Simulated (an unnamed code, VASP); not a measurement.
# Li3SeF in two plane-wave programs

One calculation is typed for both programs; each brings its own data sets. How far apart do they land? The cell is generated by rule, not measured, and may not be a known phase. The cell is taken from a series of runs on this material, whose earlier steps may have relaxed, scaled, displaced or heated it; both programs get it as it stands.

Main program and level: unnamed code; plane waves, with VASP 6.6.1 beside it; LDA.

The structure was built from a prototype and need not be the compound's stable phase.

### Step 1. The starting structure

Symmetry: Pm-3m, No. 221, cubic system. The conventional cell has a = 4.264 Å, b = 4.264 Å, c = 4.264 Å, α = 90.00°, β = 90.00°, γ = 90.00°. Se has 12 Li at 3.01 Å nearest. Nearest to F lie 6 Li at 2.13 Å. Nearest to Li lie 2 F at 2.13 Å and 4 Se at 3.01 Å and 8 Li at 3.01 Å. Farther neighbours and most contacts between anions are not listed.

### Step 2. The unnamed code: single point, LDA

The unnamed code runs on its PAW soft_1 files.

A single point takes one fixed geometry, so differences don't come from the geometry; what else differs is listed under the comparison.

File input.yaml:

```yaml
crystal:
  lattice:
    - [4.2636, 0.0, 0.0]
    - [0.0, 4.2636, 0.0]
    - [0.0, 0.0, 4.2636]
  atoms:
    - { symbol: Se, position: [0.0, 0.0, 0.0] }
    - { symbol: F, position: [0.5, 0.5, 0.5] }
    - { symbol: Li, position: [0.5, 0.5, 0.0] }
    - { symbol: Li, position: [0.5, 0.0, 0.5] }
    - { symbol: Li, position: [0.0, 0.5, 0.5] }
kpoints:
  mp_grid: { grid: [4, 4, 4] }
hamiltonian:
  xc: lda
  pseudopotentials: { kind: paw, paw: { folder: soft_1 }, xc_functional: pbe }
scf:
  occupations: { method: gaussian, width: 0.1 }
output:
  forces: true
  stress: true
  eigenvalues: true
```

Run with:

```
$ dft run input.yaml --threads 4 --pin off --max-ram 9216MiB --backend cpu --events-out ev --progress --plain --runs-dir out
```

Numbers of over 12 decimals in the logs are rounded to 6 here.

What it wrote:

```text
Engine: dft, aarch64-unknown-linux-gnu
Pseudopotentials: kind: paw
Pseudopotential: Se, paw, valence charge 16, recommended cutoff 420 eV (normal), soft_1/Se.paw
Pseudopotential: F, paw, valence charge 7, recommended cutoff 420 eV (normal), soft_1/F.paw
Pseudopotential: Li, paw, valence charge 3, recommended cutoff 420 eV (normal), soft_1/Li.paw
Functional definition: SPW92
  exchange = slater_x
  correlation = pw_c
Crystal: 5 atoms, lattice volume = 77.505 Å³
Basis set: ecut = 420 eV, 1503 PW (Γ)
Bands: 21, of which v1, the nominal top of the filled ones, is band 16 counted from 1 (15 counted from 0)
Symmetry: 48 space group operations
Space group: Pm-3m (ITA 221), of the structure as read, at distance tolerance 4.3e-5 Å
k-points: 10 of 64
Non-local potential: Se, projectors of the file, l = 0: 2, l = 1: 2, l = 2: 3, l = 3: 1
Non-local potential: F, projectors of the file, l = 0: 2, l = 1: 2, l = 2: 1
Non-local potential: Li, projectors of the file, l = 0: 3, l = 1: 2, l = 2: 1
PAW form: soft (Blöchl's): semilocal exchange-correlation on the pseudo side does not see the compensation charge
PAW frozen core: Se, regenerated for the run's functional, and the local potential with it (the file was generated under x = pbe(κ = 0.804, μ = 0.219515), c = pbe(β = 0.066725))
PAW frozen core: F, regenerated for the run's functional, and the local potential with it (the file was generated under x = pbe(κ = 0.804, μ = 0.219515), c = pbe(β = 0.066725))
PAW one-centre angular grid: Se, 590 points (default); XC on 64 Gauss nodes
PAW one-centre angular grid: F, 110 points (default); XC on 64 Gauss nodes
PAW one-centre angular grid: Li, 110 points (default); XC on 64 Gauss nodes
Initial density: superposition of atomic densities (chi_scale 0.1, normalization cell, long waves kept (reshape's long-wave potential 0.02 eV rms))
Initial wavefunctions: pseudopotential atomic-orbital guess
Functional: x = slater, c = lda
SCF iter   1: F=—  HF=-6794.293428 eV  |F-HF|=—  |Δ(HF+E_count)|=         —  Δρ=1.94e-1  dr2=2.92e1  ethr=3.10e-3  ⟨swp⟩=5.8  Hψ=923  notcnv=0
preconditioner: auto → Resta (q_TF=auto, 2.354 Å⁻¹)  ε∞=4.2  [insulator: Δε(μ)=1.865 eV  Ē_g=8.891 eV  σ=0.100 eV  W_gap=1.00  n_scr=18 (ndim 8)  ℏωp=15.8 eV  f_vac=0.000  D(μ)=0.00/eV (n_scr^D=0)  ε∞_Penn≈4.2]
SCF iter   2: F=—  HF=-6789.484800 eV  |F-HF|=—  |Δ(HF+E_count)|=    4.81e0  Δρ=5.60e-2  dr2=4.01e0  ethr=3.10e-3  ⟨swp⟩=4.1  Hψ=524  notcnv=0  defer=10
SCF iter   3: F=—  HF=-6788.514965 eV  |F-HF|=—  |Δ(HF+E_count)|=   9.70e-1  Δρ=1.79e-2  dr2=6.41e-1  ethr=3.10e-3  ⟨swp⟩=2.4  Hψ=385  notcnv=0  defer=10
SCF iter   4: F=—  HF=-6788.271234 eV  |F-HF|=—  |Δ(HF+E_count)|=   2.44e-1  Δρ=5.10e-3  dr2=3.61e-2  ethr=2.00e-3  ⟨swp⟩=2.7  Hψ=343  notcnv=0  defer=10
SCF iter   5: F=—  HF=-6788.259641 eV  |F-HF|=—  |Δ(HF+E_count)|=   1.16e-2  Δρ=2.07e-3  dr2=3.24e-3  ethr=1.13e-4  ⟨swp⟩=2.0  Hψ=489  notcnv=0  defer=10
SCF iter   6: F=—  HF=-6788.256698 eV  |F-HF|=—  |Δ(HF+E_count)|=   2.94e-3  Δρ=4.86e-4  dr2=1.77e-4  ethr=1.01e-5  ⟨swp⟩=2.0  Hψ=360  notcnv=0
automatic band count: iteration 6 solves 20 bands in place of 21: the levels show a gap, and the empty bands left out lie too high to hold charge; the band table lists the bands solved (type scf.n_extra_bands for more)
SCF iter   7: F=—  HF=-6788.256751 eV  |F-HF|=—  |Δ(HF+E_count)|=   5.34e-5  Δρ=1.11e-4  dr2=1.79e-5  ethr=5.53e-7  ⟨swp⟩=3.0  Hψ=353  notcnv=0
SCF iter   8: F=—  HF=-6788.256744 eV  |F-HF|=—  |Δ(HF+E_count)|=   6.92e-6  Δρ=2.33e-5  dr2=3.82e-7  ethr=5.61e-8  ⟨swp⟩=2.0  Hψ=360  notcnv=0
SCF iter   9: F=-6788.256744 eV  HF=-6788.256744 eV  |F-HF|=3.01e-9  |Δ(HF+E_count)|=   5.19e-8  Δρ=3.15e-6  dr2=1.03e-8  ethr=3.13e-10  ⟨swp⟩=5.5  Hψ=971  notcnv=0
SCF 1 converged in 9 iterations: F = -6788.256744 eV  dr2 = 1.03e-8
  greatest PAW one-centre occupation: 1.000 electrons in one spin orbital (limit 2), on the Li atom at site 3 (counted from 0), in its partial waves of l = 0
SCF converged after 9 iterations
Free energy (F): -6788.256744 eV
Harris-Foulkes:  -6788.256744 eV  (|F-HF|=3.01e-9)
Internal energy: -6788.256744 eV  (E = F + TS)
E sigma→0 (E₀):  -6788.256744 eV
Fermi energy:    4.355513 eV
--- Per-component energies (eV) ---
  E_band       = -736.600975
  E_kinetic    = 353.599923
  E_local      = -3939.084072  (includes V_loc(G=0)·N_el)
  E_nonlocal   = -319.865279
  E_hartree    = 1854.269527
  E_xc         = -186.415546
  E_vxc        = -222.448933  (∫ρ·V_xc dr)
  E_paw        = -2302.217420  (= ΣΔE_a)
  E_vpaw       = -317.339764  (= ΣTr[D̂ρ^β])
  E_aug_tail   = 0.001006  (compensation charges beyond the density's cutoff)
  E_ewald      = -2250.875494
  E_core_change = 2.330612  (= ΣΔE_core)
  E_smearing   = -0.000000  (= −TS)
  E_closure    = -0.000000  (closes the sum)
  Σ components = -6788.256744   (vs F -6788.256744, Δ=0.00e0)
--- Forces (eV/Å), atoms counted from 1 ---
  atom   1  Se    -0.00000000     0.00000000     0.00000000
  atom   2  F      0.00000000     0.00000000    -0.00000000
  atom   3  Li     0.00000000     0.00000000    -0.00000000
  atom   4  Li     0.00000000    -0.00000000     0.00000000
  atom   5  Li     0.00000000     0.00000000     0.00000000
  max |Σ_I F_I| component: 9.30e-29 eV/Å
--- Stress (GPa, compression-positive) ---
       -8.987035       0.000000       0.000000
        0.000000      -8.987035       0.000000
        0.000000       0.000000      -8.987035
  P = ⅓ Tr σ = -8.9870 GPa (-89.870 kbar)
--- Band table (eV; the first three rows and the last of 10) ---
  k-point 0: bands = [... 12 lower, -2.4734, 2.5954, 2.5954, 2.5954, 5.5679, 8.4918, 8.4918, 11.5312]
  k-point 1: bands = [... 12 lower, -2.3703, 1.5230, 2.6701, 2.6701, 6.3659, 8.3305, 9.8653, 10.1194]
  k-point 2: bands = [... 12 lower, -2.2482, 0.7656, 2.7516, 2.7516, 6.9783, 8.1831, 9.1917, 9.1917]
  k-point 9: bands = [... 12 lower, -2.2595, 1.0323, 1.0323, 1.0323, 8.6061, 8.6061, 8.6061, 8.6701]
```

It took 0.61 s on 4 threads of Arm Neoverse V1, shared host; peak memory 0.32 GiB.

In the SCF lines HF is the Harris–Foulkes energy and dr2 the Hartree energy of the density residual, in eV; the loop may stop once dr2 is under the threshold and the program's other checks hold. Hψ counts applications of the Hamiltonian.

The run ends at a pressure of -8.99 GPa.

### Step 3. VASP: single point, LDA

The same cell, functional (in two slightly different forms), mesh and smearing now go to VASP, with its own data sets.

Lines of VASP's logs that name or quote its potential files are left out.

File INCAR:

```
PREC = Accurate
ENCUT = 520
EDIFF = 1E-6
ISMEAR = 0
SIGMA = 0.1
LREAL = F
LASPH = T
NELM = 60
ALGO = Normal
ISIF = 2
LWAVE = F
LCHARG = T
GGA = CA
LELF = T
LVHAR = T
NBANDS = 19
```

File POSCAR:

```
Li3SeF
1.0
    4.2636000000      0.0000000000      0.0000000000
    0.0000000000      4.2636000000      0.0000000000
    0.0000000000      0.0000000000      4.2636000000
Se F Li
1 1 3
Direct
    0.0000000000      0.0000000000      0.0000000000
    0.5000000000      0.5000000000      0.5000000000
    0.5000000000      0.5000000000      0.0000000000
    0.5000000000      0.0000000000      0.5000000000
    0.0000000000      0.5000000000      0.5000000000
```

File KPOINTS:

```
regular mesh
0
Gamma
  4 4 4
```

The projector-augmented-wave data sets are Se, F and Li_sv (LDA family, release 64).

Run with:

```
$ mpirun -np 1 vasp_std > vasp.out
```

What it wrote:

```text
[banner, memory and clock lines left out]
POSCAR found type information on POSCAR SeF Li
 POSCAR found :  3 types and       5 ions
 LDA part: xc-table for (Slater(with rela. corr.)+CA(PZ))
 , standard interpolation
 POSCAR, INCAR and KPOINTS ok, starting setup
 FFT: planning ... GRIDC
 FFT: planning ... GRID_SOFT
 FFT: planning ... GRID
 WAVECAR not read
 entering main loop
N       E                     dE             d eps       ncg     rms          rms(c)
DAV:   1     0.124592994052E+03    0.12459E+03   -0.10200E+04   380   0.115E+03
DAV:   2    -0.649621443224E+01   -0.13109E+03   -0.12722E+03   456   0.271E+02
DAV:   3    -0.219959040971E+02   -0.15500E+02   -0.15415E+02   721   0.672E+01
DAV:   4    -0.225915115162E+02   -0.59561E+00   -0.59481E+00   516   0.144E+01
DAV:   5    -0.226092959673E+02   -0.17784E-01   -0.17784E-01   548   0.195E+00    0.539E+00
DAV:   6    -0.218325201108E+02    0.77678E+00   -0.23372E+00   425   0.884E+00    0.227E+00
DAV:   7    -0.217993751720E+02    0.33145E-01   -0.18399E-01   530   0.213E+00    0.133E+00
DAV:   8    -0.217802963746E+02    0.19079E-01   -0.39788E-02   568   0.143E+00    0.221E-01
DAV:   9    -0.217796411799E+02    0.65519E-03   -0.80681E-03   541   0.578E-01    0.126E-01
DAV:  10    -0.217796342855E+02    0.68944E-05   -0.11751E-03   503   0.238E-01    0.545E-02
DAV:  11    -0.217796473469E+02   -0.13061E-04   -0.43508E-05   471   0.460E-02    0.771E-03
DAV:  12    -0.217796477293E+02   -0.38236E-06   -0.32792E-06   501   0.127E-02
   1 F= -.21779648E+02 E0= -.21779648E+02  d E =-.246266E-12
```

From OUTCAR (step 3):

```text
 ion  position               nearest neighbor table
   1  0.000  0.000  0.000-
   2  0.500  0.500  0.500-   3 2.13   4 2.13   5 2.13   3 2.13   4 2.13   5 2.13
   3  0.500  0.500  0.000-   2 2.13   2 2.13
   4  0.500  0.000  0.500-   2 2.13   2 2.13
   5  0.000  0.500  0.500-   2 2.13   2 2.13

----------------------------------------------------------------------------------------

  volume of cell :      77.5049

  direct lattice vectors                    reciprocal lattice vectors
     4.263600000  0.000000000  0.000000000     0.234543578  0.000000000  0.000000000
     0.000000000  4.263600000  0.000000000     0.000000000  0.234543578  0.000000000
     0.000000000  0.000000000  4.263600000     0.000000000  0.000000000  0.234543578

 Following reciprocal coordinates:
            Coordinates               Weight
  0.000000  0.000000  0.000000      1.000000
  0.250000  0.000000  0.000000      6.000000
  0.500000  0.000000  0.000000      3.000000
  0.250000  0.250000  0.000000     12.000000
  0.500000  0.250000  0.000000     12.000000
  0.500000  0.500000  0.000000      3.000000
  0.250000  0.250000  0.250000      8.000000
  0.500000  0.250000  0.250000     12.000000
  0.500000  0.500000  0.250000      6.000000
  0.500000  0.500000  0.500000      1.000000
   k-points           NKPTS =     10   k-points in BZ     NKDIM =     10   number of bands    NBANDS=     19
   number of dos      NEDOS =    301   number of ions     NIONS =      5
   total plane-waves  NPLWV =  32768
   dimension x,y,z NGX =    32 NGY =   32 NGZ =   32
   dimension x,y,z NGXF=    64 NGYF=   64 NGZF=   64
   ions per type =               1   1   3
   NGX,Y,Z   is equivalent  to a cutoff of  12.48, 12.48, 12.48 a.u.
   NGXF,Y,Z  is equivalent  to a cutoff of  24.95, 24.95, 24.95 a.u.
 SYSTEM =  unknown system
[...]
E-fermi :   1.8308

 val. band max:        1.3502405763   @ k =   0.5000   0.5000   0.0000
 cond. band min:       3.8004648952   @ k =   0.0000   0.0000   0.0000
 fundamental gap:      2.4502243190
 Fermi energy:         1.8308354304

 k-point     1 :       0.0000    0.0000    0.0000
  band No.  band energies     occupation
      1     -43.3860      2.00000
      2     -43.3594      2.00000
      3     -43.3594      2.00000
      4     -21.8658      2.00000
      5      -9.8190      2.00000
      6      -4.2565      2.00000
      7      -4.2565      2.00000
      8      -4.2565      2.00000
      9       0.8065      2.00000
     10       0.8065      2.00000
     11       0.8065      2.00000
     12       3.8005      0.00000
     13       6.6990      0.00000
     14       6.6990      0.00000
     15       9.7469      0.00000
     16       9.7469      0.00000
     17       9.7469      0.00000
     18      10.9835      0.00000
     19      10.9835      0.00000

 k-point     2 :       0.2500    0.0000    0.0000
  band No.  band energies     occupation
      1     -43.3826      2.00000
      2     -43.3626      2.00000
      3     -43.3593      2.00000
      4     -21.8728      2.00000
      5      -9.7653      2.00000
      6      -4.2178      2.00000
      7      -4.2178      2.00000
      8      -4.1518      2.00000
      9      -0.2655      2.00000
     10       0.8808      2.00000
     11       0.8808      2.00000
     12       4.5945      0.00000
     13       6.5346      0.00000
     14       8.0805      0.00000
     15       8.3249      0.00000
     16       8.3249      0.00000
     17       9.2874      0.00000
     18      10.2163      0.00000
     19      10.2163      0.00000

 k-point     3 :       0.5000    0.0000    0.0000
  band No.  band energies     occupation
      1     -43.3771      2.00000
      2     -43.3678      2.00000
      3     -43.3593      2.00000
      4     -21.8802      2.00000
      5      -9.7095      2.00000
      6      -4.1783      2.00000
      7      -4.1783      2.00000
      8      -4.0279      2.00000
      9      -1.0242      2.00000
     10       0.9619      2.00000
     11       0.9619      2.00000
     12       5.2038      0.00000
     13       6.3844      0.00000
     14       7.3966      0.00000
     15       7.3966      0.00000
     16       7.8932      0.00000
     17      10.1681      0.00000
     18      10.1681      0.00000
     19      11.3188      0.00000

------------------------ aborting loop because EDIFF is reached ----------------------------------------

  FORCE on cell =-STRESS in cart. coord.  units (eV):
  Direction    XX          YY          ZZ          XY          YZ          ZX
  --------------------------------------------------------------------------------------
  augment    71.87338    71.87338    71.87338     0.00000     0.00000     0.00000
  -------------------------------------------------------------------------------------
  Total       -4.3828661     -4.3828661     -4.3828661      0.0000000      0.0000000     -0.0000000
  in kB      -90.6023427    -90.6023427    -90.6023427      0.0000000      0.0000000     -0.0000000
  external PRESSURE =     -90.6023427 kB  Pullay stress =       0.0000000 kB

 VOLUME and BASIS-vectors are now :
 -----------------------------------------------------------------------------
  energy-cutoff  :      520.00
  volume of cell :       77.50
      direct lattice vectors                 reciprocal lattice vectors
     4.263600000  0.000000000  0.000000000     0.234543578  0.000000000  0.000000000
     0.000000000  4.263600000  0.000000000     0.000000000  0.234543578  0.000000000
     0.000000000  0.000000000  4.263600000     0.000000000  0.000000000  0.234543578

 POSITION                                       TOTAL-FORCE (eV/Angst)
 -----------------------------------------------------------------------------------
      0.00000      0.00000      0.00000         0.000000      0.000000      0.000000
      2.13180      2.13180      2.13180         0.000000      0.000000      0.000000
      2.13180      2.13180      0.00000         0.000000      0.000000      0.000000
      2.13180      0.00000      2.13180         0.000000      0.000000      0.000000
      0.00000      2.13180      2.13180         0.000000      0.000000      0.000000
 -----------------------------------------------------------------------------------
    total drift:                                0.000000     -0.000000     -0.000000

  FREE ENERGIE OF THE ION-ELECTRON SYSTEM (eV)
  ---------------------------------------------------
  free  energy   TOTEN  =       -21.7796477293 eV

  energy  without entropy=      -21.7796477293  energy(sigma->0) =      -21.77964773

[... 7 further parts left out ...]
```

The run ends at a pressure of -9.06 GPa.

### Step 4. Differences

Known differences besides the potentials themselves: the two LDA forms differ slightly; the data sets hold 32 valence electrons in the unnamed code (on its PAW soft_1 files) and 22 in VASP; the cutoff is 420 eV in the unnamed code and 520 eV in VASP; VASP's log shows a relativistic correction to its local exchange, the unnamed code's none. Total energies have different zeros and are not compared.

Both answers:

```csv
quantity,unnamed code,VASP,difference
pressure (GPa),-8.99,-9.06,+0.07
gap on the k mesh (eV),2.429,2.450,-0.021
```

A gap on the mesh is an upper bound, since the band edges may lie between its points.

### Step 5. Summary of results

| Property | Result |
| --- | --- |
| difference in gap on the k mesh (single point, LDA) | -0.021 eV |

In words: The difference in gap on the k mesh is -0.021 eV (single point, LDA), within the 0.08 eV picked in this series as the mark of a large difference. The data sets hold unlike numbers of valence electrons (32 in the unnamed code and 22 in VASP), so part of the differences may come from the potentials. Such differences can come from data sets, numerical settings and the points named under the comparisons, not from the functional's error against experiment.

[Lines on the potential files, build, host, timing and source positions are cut from VASP's logs without a mark.]

[Logs are printed without paths, hosts, clocks, repeated set-up lines and the standing remarks that a program may print on its own settings, such as how far it seeks lower states.]

[Hosts, paths, dates, database ids (printed as entryN), source tags and the programs' standing remarks are cut or masked in the printed files.]

[VASP runs that did not converge can be left out without a line of their own.]
